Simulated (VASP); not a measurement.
These are PBEsol GGA, VASP's PBE PAW potentials (set 64) (plane waves; VASP) values and carry that method's errors.

VASP ran on this input.

File KPOINTS:
```
Automatic mesh
0
Gamma
5 5 8
0 0 0
```

POSCAR:
```
IrO2
1
    4.5000000000     0.0000000000     0.0000000000
    0.0000000000     4.5000000000     0.0000000000
    0.0000000000     0.0000000000     3.1500000000
Ir O
2 4
Direct
  0.0000000000   0.0000000000   0.0000000000
  0.5000000000   0.5000000000   0.5000000000
  0.3080000000   0.3080000000   0.0000000000
  0.8080000000   0.1920000000   0.5000000000
  0.1920000000   0.8080000000   0.5000000000
  0.6920000000   0.6920000000   0.0000000000
```

**INCAR**
```
ISMEAR=-1
SIGMA=0.05   ! width (eV)
LASPH=.True.
SYSTEM=IrO2
ENCUT=400   ! plane-wave cut-off (eV)
ISIF=2   ! forces and stress, cell fixed
LREAL=.False.   ! projection in real space or not
LCHARG=.False.
GGA=PS   ! PBEsol
LWAVE=.False.
NELM=100
LMAXMIX=6   ! l cut-off of mixed one-centre charges
EDIFF=1E-6
PREC=Accurate
ALGO=Normal
```

POTCAR, in this order: Ir O (PBE.64 set). Program: vasp_std.

At this cut-off the stress carries a Pulay error, which pulls relaxed volumes low. Unless said otherwise, spin-orbit coupling is left out, though it shifts the bands of the heavy elements here.

**Question.** What does the run give for the energy per atom (σ→0), pressure, band gap (on the k-mesh)?

**Answer.** 
| Item | Value |
|---|---|
| energy per atom (σ→0) | -7.600 eV/atom |
| band gap (on the k-mesh) | none (metal, semimetal or under 0.01 eV) |
| pressure | -6.59 GPa |

### OSZICAR
```
...
DAV:   8    -0.456196868494E+02    0.14439E+00   -0.58980E-01  2374   0.850E+00    0.833E-01
DAV:   9    -0.456165230061E+02    0.31638E-02   -0.28729E-02  1809   0.125E+00    0.456E-01
DAV:  10    -0.456146683147E+02    0.18547E-02   -0.63364E-03  2024   0.920E-01    0.149E-01
DAV:  11    -0.456145169071E+02    0.15141E-03   -0.15161E-03  1825   0.263E-01    0.534E-02
DAV:  12    -0.456145110450E+02    0.58621E-05   -0.94507E-05  2309   0.127E-01    0.383E-02
DAV:  13    -0.456145114618E+02   -0.41677E-06   -0.11010E-05  1842   0.259E-02    0.516E-03
DAV:  14    -0.456145114281E+02    0.33667E-07   -0.30538E-07  1077   0.535E-03
   1 F= -.45614511E+02 E0= -.45599945E+02  d E =-.291331E-01
```

The structure is a typed IrO2 crystal (P4_2/mnm). The cell was not relaxed at this level.
